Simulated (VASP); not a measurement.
VASP runs on Te (space group P3_121) share one base input (PBE GGA, plane waves, VASP's PBE PAW potentials (set 64)) and change the settings named in each case.

File KPOINTS:
```
Automatic
0
gamma
  5 5 4
0 0 0
```

### INCAR
```
SYSTEM = Te
PREC = Accurate; ENCUT = 300; LREAL = F
LASPH = T
EDIFF = 1E-6; NELM = 100; ALGO = Normal
LMAXMIX = 4
ISMEAR = -1; SIGMA = 0.01
GGA = PE
ISIF = 2
LWAVE = F; LCHARG = F
```

File POSCAR:
```
Te
1
    2.2300000000    -3.8624730000     0.0000000000
    2.2300000000     3.8624730000     0.0000000000
    0.0000000000     0.0000000000     5.9300000000
Te
3
Direct
  0.0000000000   0.2630000000   0.6666670000
  0.7370000000   0.7370000000   0.0000000000
  0.2630000000   0.0000000000   0.3333330000
```

POTCAR, in this order: Te (PBE.64 set). Program: vasp_std.

```json
[
 {"change": "base run", "E(σ→0) (eV/atom)": "-3.1327", "pressure (GPa)": "2.00", "largest force (eV/Å)": "0.310"},
 {"change": "GGA = PS", "E(σ→0) (eV/atom)": "-3.5083", "pressure (GPa)": "-0.32", "largest force (eV/Å)": "0.268"},
 {"change": "GGA_COMPAT = .FALSE., LNONCOLLINEAR = .TRUE., LSORBIT = .TRUE., MAGMOM = 0.0 0.0 0.0 0.0 0.0 0.0 0.0 0.0 0.0, program vasp_ncl", "E(σ→0) (eV/atom)": "-3.2477", "pressure (GPa)": "2.28", "largest force (eV/Å)": "0.347"},
 {"change": "KPOINTS 3×3×2 Γ-centred mesh", "E(σ→0) (eV/atom)": "-3.0794", "pressure (GPa)": "2.36", "largest force (eV/Å)": "0.096"}
]
```
 Energies of different potentials or functionals have different zeros. Unless said otherwise, spin-orbit coupling is left out, though it shifts the bands of the heavy elements here.

Left out are runs that ran out of time, are held back, or changed the cell or the kind of run, fixed moments of cells without a moment, rows past the twelfth, gaps on odd meshes, pressures of charged cells and columns that move by less than the noise.

The structure is a typed Te crystal (P3_121). The cell was not relaxed at this level, forces remain on its atoms.
